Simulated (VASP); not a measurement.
# InNi2SbO6: magnetic orders, part 2 of 3

Aim: compare collinear orders of InNi2SbO6. The start is a computed cell from the Materials Project.

VASP 6.6.1, plane waves and PAW; the level of theory is named at each step.

Still holding for the runs below: The magnetic state follows from one typed start and may not be the lowest.

So far: Set-up; Magnetic order, 10 atoms, start order ferro.

## Step 2: Magnetic order, 10 atoms, start order ferro (continued)

Level of this step: PBEsol, DFT+U (Ni d 6 eV), spin-polarised, from parallel moments; plane waves and PAW (In_d, Ni, Sb, O) (VASP).

Spin density in the ac plane of the conventional cell at fractional y = 0.000, with atoms of In and Ni and Sb and O within 0.2 Å of it.

Ten even steps from '_' (0.0 e/Å³) to '@' (2.6 e/Å³), each cell a mean:
```
++--________________________--
______________________________
______________________________
______________________________
______________________________
______________________________
______________________________
______________________________
______________________________
______________________________
....__________________________
@@++______________________..##
--..______________________..==
______________________________
______________________________
______________________________
______________________________
______________________________
______________________________
______________________________
______________________________
______________________________
______________________________
%%--______________________::##
```
Columns run along a (5.3 Å), rows up along c (14.2 Å), edges of the conventional cell, whose origin can differ from the input's. Atoms in or near the plane, at fractional coordinates: In at (0.00, 0.79), Ni at (0.00, 0.00), Ni at (0.00, 0.51), Sb at (0.00, 0.30), O at (0.35, 0.24), O at (0.31, 0.91), O at (0.34, 0.57), O at (0.65, 0.73), O at (0.72, 0.40).

Valence density in the ac plane of the conventional cell at fractional y = 0.000, with atoms of In and Ni and Sb and O within 0.2 Å of it. It is the smooth field of the valence electrons, not physical close to the nuclei.

Ten steps, logarithmic in the rise over the least value, from '_' (0 e/Å³) to '@' (11 e/Å³), each cell a mean:
```
%%##==--==----::::::::::--**%%
==--==**%%##++--::::::::::----
::--==**%%%%**--::::::::::::::
**++--==++==--::::::::::::==++
@@%%++--::::::::--------==##@@
%%##==::::::::--**##**++==**%%
==--::::::::::==##%%%%**------
::....::::::::--==++++--::::::
....::::--==----::::::::......
::::--==##%%##==--::::::::::::
**==--++##%%##++--::::::::==**
@@%%==--==++==--::::::::--**@@
%%**==::::::::::::--------++##
----::::::::::::--++####++----
----::::::::::::==##%%%%**==--
::----::::::::::--==++++==----
__::------==--::::::::::----..
::--==++##%%**==::::::::::--::
::----++%%%%##==::::::::::::::
..::::--==++==--::::::........
......::::::::::------::::....
::::::::::::::--++**##++--::::
**==--::::::::--**%%%%**==--++
@@%%==::::::::::==++++==--**@@
```
Columns run along a (5.3 Å), rows up along c (14.2 Å), edges of the conventional cell, whose origin can differ from the input's. Atoms in or near the plane, at fractional coordinates: In at (0.00, 0.79), Ni at (0.00, 0.00), Ni at (0.00, 0.51), Sb at (0.00, 0.30), O at (0.35, 0.24), O at (0.31, 0.91), O at (0.34, 0.57), O at (0.65, 0.73), O at (0.72, 0.40).

The largest moment at the end is 1.79 μB, and the moments of the cell sum to 4.00 μB.

## Step 3: Magnetic order, 10 atoms, start order antiferro

This step: PBEsol, DFT+U (Ni d 6 eV), spin-polarised, from moments of both signs; plane waves and PAW (In_d, Ni, Sb, O) (VASP 6.6.1).

INCAR reads:

```
SYSTEM = InNi2SbO6
PREC = Normal
ENCUT = 480
EDIFF = 1E-06
NELM = 150
ISMEAR = -1
SIGMA = 0.1
LREAL = .FALSE.
ALGO = Normal
GGA = PS
NBANDS = 47
ISPIN = 2
MAGMOM = 0 2 -2 0 0 0 0 0 0 0
LDAU = .TRUE.
LDAUTYPE = 2
LDAUL = -1 2 -1 -1
LDAUU = 0 6 0 0
LDAUJ = 0 0 0 0
LDAUPRINT = 1
LASPH = .TRUE.
LMAXMIX = 4
LORBIT = 11
LWAVE = .FALSE.
LCHARG = .TRUE.
KPAR = 4
AMIX = 0.2
BMIX = 1E-04
AMIX_MAG = 0.8
BMIX_MAG = 1E-04
```

POSCAR reads:

```
InNi2SbO6
1.0
    2.6431540372      1.5260256949      4.7466677741
   -2.6431540372      1.5260256949      4.7466677741
    0.0000000000     -3.0520513898      4.7466677741
In Ni Sb O
1 2 1 6
Direct
    0.2056830000      0.2056830000      0.2056830000
    0.9983680000      0.9983680000      0.9983680000
    0.4931743300      0.4931743300      0.4931743300
    0.6959510000      0.6959510000      0.6959510000
    0.7864580000      0.0838620000      0.4128670000
    0.0838620000      0.4128670000      0.7864580000
    0.4128670000      0.7864580000      0.0838620000
    0.3021400000      0.8828500000      0.6150450000
    0.8828500000      0.6150450000      0.3021400000
    0.6150450000      0.3021400000      0.8828500000
```

KPOINTS reads:

```
Automatic mesh
0
Gamma
6 6 6
0 0 0
```

The projector-augmented-wave data sets are In_d, Ni, Sb and O (PBE family, release 64).

Command:

```console
$ mpirun -np 4 vasp_std
```

The log of the run:

```text
[banner, memory and clock lines left out]
running    4 mpi-ranks, on    1 nodes
 distrk:  each k-point on    1 cores,    4 groups
 distr:  one band on    1 cores,    1 groups

 POSCAR found type information on POSCAR InNiSbO
 POSCAR found :  4 types and      10 ions
 [... a notice as in an earlier step ...]

 LDA part: xc-table for (Slater+PW92), standard interpolation
 POSCAR, INCAR and KPOINTS ok, starting setup
 FFT: planning ... GRIDC
 FFT: planning ... GRID_SOFT
 FFT: planning ... GRID
 WAVECAR not read
 entering main loop
       N       E                     dE             d eps       ncg     rms          rms(c)
DAV:   1     0.879600897713E+03    0.87960E+03   -0.32482E+04  7543   0.182E+03
DAV:   2     0.818653772644E+02   -0.79774E+03   -0.75697E+03  8284   0.493E+02
DAV:   3    -0.561784353980E+02   -0.13804E+03   -0.13439E+03  8486   0.212E+02
DAV:   4    -0.650187411569E+02   -0.88403E+01   -0.86591E+01  9058   0.561E+01
DAV:   5    -0.653853245578E+02   -0.36658E+00   -0.36572E+00 10114   0.118E+01    0.297E+01
DAV:   6    -0.586815607289E+02    0.67038E+01   -0.50871E+01 11712   0.728E+01    0.245E+01
DAV:   7    -0.592574613572E+02   -0.57590E+00   -0.96889E+00 10935   0.249E+01    0.171E+01
DAV:   8    -0.595223759561E+02   -0.26491E+00   -0.13763E+00 10560   0.139E+01    0.106E+01
DAV:   9    -0.598822424856E+02   -0.35987E+00   -0.70835E-01 12762   0.149E+01    0.360E+00
DAV:  10    -0.599426393193E+02   -0.60397E-01   -0.21330E-01  9439   0.603E+00    0.205E+00
DAV:  11    -0.599351195605E+02    0.75198E-02   -0.12502E-01 11922   0.366E+00    0.907E-01
DAV:  12    -0.599395490998E+02   -0.44295E-02   -0.27869E-02 10404   0.222E+00    0.446E-01
DAV:  13    -0.599411763191E+02   -0.16272E-02   -0.27578E-03 10737   0.920E-01    0.178E-01
DAV:  14    -0.599415874755E+02   -0.41116E-03   -0.11301E-03 11257   0.379E-01    0.773E-02
DAV:  15    -0.599417054607E+02   -0.11799E-03   -0.51965E-04 10509   0.175E-01    0.585E-02
DAV:  16    -0.599417178301E+02   -0.12369E-04   -0.51725E-05  9032   0.641E-02    0.399E-02
DAV:  17    -0.599417621253E+02   -0.44295E-04   -0.58695E-05 11888   0.108E-01    0.200E-02
DAV:  18    -0.599417694836E+02   -0.73583E-05   -0.18085E-05 10592   0.395E-02    0.146E-02
DAV:  19    -0.599417769457E+02   -0.74621E-05   -0.88271E-06 10289   0.424E-02    0.952E-03
DAV:  20    -0.599417856560E+02   -0.87103E-05   -0.91417E-06  8470   0.429E-02    0.842E-03
DAV:  21    -0.599417901893E+02   -0.45333E-05   -0.72585E-06  9012   0.285E-02    0.637E-03
DAV:  22    -0.599417924681E+02   -0.22787E-05   -0.27966E-06  6471   0.173E-02    0.538E-03
DAV:  23    -0.599417950266E+02   -0.25585E-05   -0.26624E-06  4800   0.234E-02    0.352E-03
DAV:  24    -0.599417971369E+02   -0.21103E-05   -0.38427E-06  6937   0.217E-02    0.289E-03
DAV:  25    -0.599417978722E+02   -0.73530E-06   -0.16838E-06  5732   0.990E-03
   1 F= -.59941798E+02 E0= -.59941764E+02  d E =-.685793E-04  mag=    -0.0000
```

It took 2.2 min on 4 MPI ranks of Intel Xeon Platinum 8488C (Sapphire Rapids), shared host; peak memory 1.6 GiB.

OUTCAR, selected parts (step 3):

```text
The static configuration has the point symmetry C_3 .

 Found     40 irreducible k-points:

   NELECT =      74.0000    total number of electrons

atom =   2  type =  2  l = 2

 onsite density matrix

spin component  1

  0.9991 -0.0242 -0.0000 -0.0053 -0.0000
 -0.0242  1.0103 -0.0000 -0.0000 -0.0053
 -0.0000 -0.0000  0.9789  0.0000  0.0000
 -0.0053 -0.0000  0.0000  1.0103  0.0242
 -0.0000 -0.0053  0.0000  0.0242  0.9991

spin component  2

  0.6860  0.3864 -0.0000  0.0780  0.0000
  0.3864  0.4452  0.0000  0.0000  0.0780
 -0.0000  0.0000  0.9769 -0.0000  0.0000
  0.0780  0.0000 -0.0000  0.4452 -0.3864
  0.0000  0.0780  0.0000 -0.3864  0.6860

 occupancies and eigenvectors

  o =  0.1534  v =  0.0000  0.0000  0.0000  0.0000  0.0000 -0.1178  0.0000 -0.0000  0.8038  0.5832      0.0000  0.0000  0.0000  0.0000  0.0000  0.0000  0.0000  0.0000  0.0000  0.0000
  o =  0.1534  v =  0.0000  0.0000  0.0000  0.0000  0.0000 -0.5832  0.8038  0.0000 -0.0000 -0.1178      0.0000  0.0000  0.0000  0.0000  0.0000  0.0000  0.0000  0.0000  0.0000  0.0000
  o =  0.9769  v =  0.0000  0.0000  0.0000  0.0000  0.0000 -0.0000 -0.0000  1.0000  0.0000 -0.0000      0.0000  0.0000  0.0000  0.0000  0.0000  0.0000  0.0000  0.0000  0.0000  0.0000
  o =  0.9778  v =  0.0000  0.0000  0.0000  0.0000  0.0000  0.1591 -0.0000 -0.0000  0.5949 -0.7879      0.0000  0.0000  0.0000  0.0000  0.0000  0.0000  0.0000  0.0000  0.0000  0.0000
  o =  0.9778  v =  0.0000  0.0000  0.0000  0.0000  0.0000  0.7879  0.5949  0.0000  0.0000  0.1591      0.0000  0.0000  0.0000  0.0000  0.0000  0.0000  0.0000  0.0000  0.0000  0.0000
  o =  0.9789  v = -0.0000 -0.0000  1.0000  0.0000 -0.0000  0.0000  0.0000  0.0000  0.0000  0.0000      0.0000  0.0000  0.0000  0.0000  0.0000  0.0000  0.0000  0.0000  0.0000  0.0000
  o =  0.9793  v = -0.1669  0.0000  0.0000 -0.6241  0.7633  0.0000  0.0000  0.0000  0.0000  0.0000      0.0000  0.0000  0.0000  0.0000  0.0000  0.0000  0.0000  0.0000  0.0000  0.0000
  o =  0.9793  v =  0.7633  0.6241  0.0000  0.0000  0.1669  0.0000  0.0000  0.0000  0.0000  0.0000      0.0000  0.0000  0.0000  0.0000  0.0000  0.0000  0.0000  0.0000  0.0000  0.0000
  o =  1.0300  v =  0.1333  0.0000 -0.0000 -0.7813 -0.6097  0.0000  0.0000  0.0000  0.0000  0.0000      0.0000  0.0000  0.0000  0.0000  0.0000  0.0000  0.0000  0.0000  0.0000  0.0000
  o =  1.0300  v = -0.6097  0.7813 -0.0000  0.0000 -0.1333  0.0000  0.0000  0.0000  0.0000  0.0000      0.0000  0.0000  0.0000  0.0000  0.0000  0.0000  0.0000  0.0000  0.0000  0.0000

atom =   3  type =  2  l = 2

 onsite density matrix

spin component  1

  0.6994 -0.3905 -0.0000  0.0296 -0.0000
 -0.3905  0.4228  0.0000 -0.0000  0.0296
 -0.0000  0.0000  0.9795  0.0000  0.0000
  0.0296 -0.0000  0.0000  0.4228  0.3905
 -0.0000  0.0296  0.0000  0.3905  0.6994

spin component  2

  0.9937  0.0216 -0.0000 -0.0023 -0.0000
  0.0216  1.0090 -0.0000  0.0000 -0.0023
 -0.0000 -0.0000  0.9813 -0.0000  0.0000
 -0.0023  0.0000 -0.0000  1.0090 -0.0216
 -0.0000 -0.0023  0.0000 -0.0216  0.9937

 occupancies and eigenvectors

  o =  0.1458  v =  0.0437  0.0001 -0.0000 -0.8164  0.5759  0.0000  0.0000  0.0000  0.0000  0.0000      0.0000  0.0000  0.0000  0.0000  0.0000  0.0000  0.0000  0.0000  0.0000  0.0000
  o =  0.1458  v = -0.5759 -0.8164 -0.0000 -0.0001  0.0437  0.0000  0.0000  0.0000  0.0000  0.0000      0.0000  0.0000  0.0000  0.0000  0.0000  0.0000  0.0000  0.0000  0.0000  0.0000
  o =  0.9764  v = -0.0617  0.0000  0.0000 -0.5775 -0.8140  0.0000  0.0000  0.0000  0.0000  0.0000      0.0000  0.0000  0.0000  0.0000  0.0000  0.0000  0.0000  0.0000  0.0000  0.0000
  o =  0.9764  v =  0.8140 -0.5775  0.0000 -0.0000 -0.0617  0.0000  0.0000  0.0000  0.0000  0.0000      0.0000  0.0000  0.0000  0.0000  0.0000  0.0000  0.0000  0.0000  0.0000  0.0000
  o =  0.9783  v =  0.0000  0.0000  0.0000  0.0000  0.0000 -0.0857  0.0000  0.0000 -0.5777 -0.8117      0.0000  0.0000  0.0000  0.0000  0.0000  0.0000  0.0000  0.0000  0.0000  0.0000
  o =  0.9783  v =  0.0000  0.0000  0.0000  0.0000  0.0000  0.8117 -0.5777  0.0000 -0.0000 -0.0857      0.0000  0.0000  0.0000  0.0000  0.0000  0.0000  0.0000  0.0000  0.0000  0.0000
  o =  0.9795  v =  0.0000  0.0000  1.0000  0.0000  0.0000  0.0000  0.0000  0.0000  0.0000  0.0000      0.0000  0.0000  0.0000  0.0000  0.0000  0.0000  0.0000  0.0000  0.0000  0.0000
  o =  0.9813  v =  0.0000  0.0000  0.0000  0.0000  0.0000 -0.0000  0.0000  1.0000  0.0000  0.0000      0.0000  0.0000  0.0000  0.0000  0.0000  0.0000  0.0000  0.0000  0.0000  0.0000
  o =  1.0244  v =  0.0000  0.0000  0.0000  0.0000  0.0000  0.0606  0.0000  0.0000 -0.8162  0.5745      0.0000  0.0000  0.0000  0.0000  0.0000  0.0000  0.0000  0.0000  0.0000  0.0000
  o =  1.0244  v =  0.0000  0.0000  0.0000  0.0000  0.0000 -0.5745 -0.8162  0.0000 -0.0000  0.0606      0.0000  0.0000  0.0000  0.0000  0.0000  0.0000  0.0000  0.0000  0.0000  0.0000

 E-fermi :   6.0406

 spin component 1
 k-point     1 :       0.0000    0.0000    0.0000
  band No.  band energies     occupation
    ...
     33       4.4560      1.00000
     34       4.4843      1.00000
     35       4.4843      1.00000
     36       4.9201      0.99999
     37       4.9201      0.99999
     38       6.5965      0.00384
     39       9.1672      0.00000
     40       9.1672      0.00000
     41      10.4550      0.00000
     42      12.2899      0.00000
    ...

 k-point     2 :       0.1667    0.0000   -0.0000
  band No.  band energies     occupation
    ...
     33       4.1485      1.00000
     34       4.3254      1.00000
     35       4.4132      1.00000
     36       4.8528      0.99999
     37       4.9608      0.99998
     38       7.2225      0.00001
     39       9.1164      0.00000
     40       9.1641      0.00000
     41      10.5668      0.00000
     42      12.0718      0.00000
    ...

 k-point     3 :       0.3333    0.0000   -0.0000
  band No.  band energies     occupation
    ...
     33       4.0400      1.00000
     34       4.1315      1.00000
     35       4.2435      1.00000
     36       4.7995      1.00000
     37       4.9971      0.99997
     38       8.1557      0.00000
     39       9.0537      0.00000
     40       9.2138      0.00000
     41      10.2788      0.00000
     42      11.9644      0.00000
    ...

 k-point     4 :       0.5000    0.0000   -0.0000
  band No.  band energies     occupation
    ...
     33       3.9409      1.00000
     34       4.1718      1.00000
     35       4.2725      1.00000
     36       4.7657      1.00000
     37       4.9928      0.99997
     38       8.6123      0.00000
     39       8.9785      0.00000
     40       9.3485      0.00000
     41       9.8811      0.00000
     42      12.2400      0.00000
    ...

  Total       -6.0211373     -6.0211373     -5.9169825     -0.0006787      0.0000000      0.0000000
  in kB      -83.9778413    -83.9778413    -82.5251765     -0.0094659      0.0000000      0.0000000
  external PRESSURE =     -83.4936197 kB  Pullay stress =       0.0000000 kB

 POSITION                                       TOTAL-FORCE (eV/Angst)
 -----------------------------------------------------------------------------------
      0.00000      0.00000      2.92893        -0.000000     -0.000000     -0.082697
      0.00000      0.00000     14.21676        -0.000000     -0.000000      0.119232
      0.00000      0.00000      7.02280        -0.000000     -0.000000      0.144424
      0.00000      0.00000      9.91034        -0.000000     -0.000000     -0.109724
      1.85707      0.06804      6.09086        -0.080611      0.154761     -0.021556
     -0.86961     -1.64229      6.09086         0.174333     -0.007570     -0.021556
     -0.98746      1.57425      6.09086        -0.093722     -0.147191     -0.021556
     -1.53491     -0.06882      8.54417         0.030572     -0.126512     -0.002189
      0.70785      1.36368      8.54417        -0.124849      0.036780     -0.002189
      0.82706     -1.29486      8.54417         0.094277      0.089732     -0.002189
 -----------------------------------------------------------------------------------
    total drift:                               -0.000003     -0.000001      0.003246

  FREE ENERGIE OF THE ION-ELECTRON SYSTEM (eV)
  ---------------------------------------------------
  free  energy   TOTEN  =       -59.9417978722 eV

  energy  without entropy=      -59.9417292929  energy(sigma->0) =      -59.94176358

 total charge
# of ion       s       p       d       tot
------------------------------------------
    1        0.633   0.617  10.052  11.302
    2        0.342   0.419   8.210   8.971
    3        0.330   0.392   8.185   8.907
    4        0.954   1.027   0.259   2.240
    5        1.564   3.424   0.000   4.988
    6        1.564   3.424   0.000   4.988
    7        1.564   3.424   0.000   4.988
    8        1.564   3.439   0.000   5.003
    9        1.564   3.439   0.000   5.003
   10        1.564   3.439   0.000   5.003
--------------------------------------------------
tot         11.642  23.045  26.707  61.394

 magnetization (x)
# of ion       s       p       d       tot
------------------------------------------
    1        0.001   0.001   0.001   0.003
    2        0.004   0.003   1.756   1.763
    3       -0.005  -0.003  -1.761  -1.768
    4       -0.001  -0.000  -0.001  -0.002
    5       -0.000   0.006   0.000   0.005
    6       -0.000   0.006   0.000   0.005
    7       -0.000   0.006   0.000   0.005
    8        0.001  -0.004   0.000  -0.003
    9        0.001  -0.004   0.000  -0.003
   10        0.001  -0.004   0.000  -0.003
--------------------------------------------------
tot          0.000   0.005  -0.005   0.001

[... 8 parts as in an earlier step ...]

[... 9 further parts left out ...]
```

Numbers from this step:

```yaml
electronic_cycles: 25
free_energy_toten: -59.9418 eV
fermi_energy: 6.041 eV
gap_on_the_k_mesh: 1.549 eV
least_direct_gap_on_the_k_mesh: 1.675 eV
```

Spin moment in the PAW sphere by atom:

```
atom  spin moment in the PAW sphere (μB)
 In1                                0.00
 Ni2                                1.76
 Ni3                               -1.77
 Sb4                                0.00
  O5                                0.01
  O6                                0.01
  O7                                0.01
  O8                                0.00
  O9                                0.00
 O10                                0.00
```

Force by atom:

```
atom  x (eV/Å)  y (eV/Å)  z (eV/Å)   size
 In1     0.000     0.000    -0.083  0.083
 Ni2     0.000     0.000     0.119  0.119
 Ni3     0.000     0.000     0.144  0.144
 Sb4     0.000     0.000    -0.110  0.110
  O5    -0.081     0.155    -0.022  0.176
  O6     0.174    -0.008    -0.022  0.176
  O7    -0.094    -0.147    -0.022  0.176
  O8     0.031    -0.127    -0.002  0.130
  O9    -0.125     0.037    -0.002  0.130
 O10     0.094     0.090    -0.002  0.130
```

Spin density in the ac plane of the conventional cell at fractional y = 0.000, with atoms of In and Ni and Sb and O within 0.2 Å of it.

Ten even steps from '0' (-2.5 e/Å³) to '9' (2.3 e/Å³), each cell a mean:
```
875555555555557
555555555555555
555555555555555
555555555555555
555555555555555
555555555555555
555555555555555
555555555555555
555555555555555
555555555555555
445555555555554
024555555555541
345555555555543
555555555555555
555555555555555
555555555555555
555555555555555
555555555555555
555555555555555
555555555555555
555555555555555
555555555555555
555555555555555
975555555555569
```
Columns run along a (5.3 Å), rows up along c (14.2 Å), edges of the conventional cell, whose origin can differ from the input's. Atoms in or near the plane, at fractional coordinates: In at (0.00, 0.79), Ni at (0.00, 0.00), Ni at (0.00, 0.51), Sb at (0.00, 0.30), O at (0.35, 0.24), O at (0.31, 0.91), O at (0.34, 0.57), O at (0.65, 0.73), O at (0.72, 0.40).

Valence density in the ac plane of the conventional cell at fractional y = 0.000, with atoms of In and Ni and Sb and O within 0.2 Å of it. It is the smooth field of the valence electrons, not physical close to the nuclei.

Values in e/Å³, 24 rows by 15 columns, each cell a mean:
```
 7  3  1  0  0  0  0  0  0  0  0  0  0  2  5
 1  0  1  2  4  4  2  0  0  0  0  0  0  0  0
 0  0  1  2  5  5  2  0  0  0  0  0  0  0  0
 2  1  0  1  1  1  0  0  0  0  0  0  0  1  2
10  5  1  0  0  0  0  0  0  0  0  0  1  3  8
 6  3  1  0  0  0  0  0  2  3  2  1  1  2  5
 1  0  0  0  0  0  0  1  3  6  5  2  0  0  0
 0  0  0  0  0  0  0  0  1  1  1  0  0  0  0
 0  0  0  0  0  1  0  0  0  0  0  0  0  0  0
 0  0  0  1  3  4  3  1  0  0  0  0  0  0  0
 2  1  0  1  4  6  4  1  0  0  0  0  0  1  2
11  5  1  0  1  1  1  0  0  0  0  0  0  3  9
 5  2  1  0  0  0  0  0  0  0  0  0  0  1  4
 0  0  0  0  0  0  0  0  0  2  3  3  1  0  0
 0  0  0  0  0  0  0  0  1  3  6  5  2  1  0
 0  0  0  0  0  0  0  0  0  1  1  1  1  0  0
 0  0  0  0  0  0  0  0  0  0  0  0  0  0  0
 0  0  1  1  3  4  2  1  0  0  0  0  0  0  0
 0  0  0  1  4  6  3  1  0  0  0  0  0  0  0
 0  0  0  0  1  1  1  0  0  0  0  0  0  0  0
 0  0  0  0  0  0  0  0  0  0  0  0  0  0  0
 0  0  0  0  0  0  0  0  1  3  3  1  0  0  0
 2  1  0  0  0  0  0  0  2  5  5  2  1  0  1
10  5  1  0  0  0  0  0  0  1  1  1  0  2  8
```
Columns run along a (5.3 Å), rows up along c (14.2 Å), edges of the conventional cell, whose origin can differ from the input's. Atoms in or near the plane, at fractional coordinates: In at (0.00, 0.79), Ni at (0.00, 0.00), Ni at (0.00, 0.51), Sb at (0.00, 0.30), O at (0.35, 0.24), O at (0.31, 0.91), O at (0.34, 0.57), O at (0.65, 0.73), O at (0.72, 0.40).

The largest moment at the end is 1.77 μB, and the moments of the cell sum to 0.00 μB.

(Continued in part 3 of 3.)

[Lines on the potential files, build, host, timing and source positions are cut from VASP's logs without a mark.]

[Logs are printed without paths, hosts, clocks, repeated set-up lines and the standing remarks that a program may print on its own settings, such as how far it seeks lower states.]

[Hosts, paths, dates, database ids (printed as entryN), source tags and the programs' standing remarks are cut or masked in the printed files.]

[Runs that stopped without an error message from VASP are left out.]

[In band tables of VASP the shares of atoms and orbitals are scaled to a sum of 1 inside the atoms' spheres.]
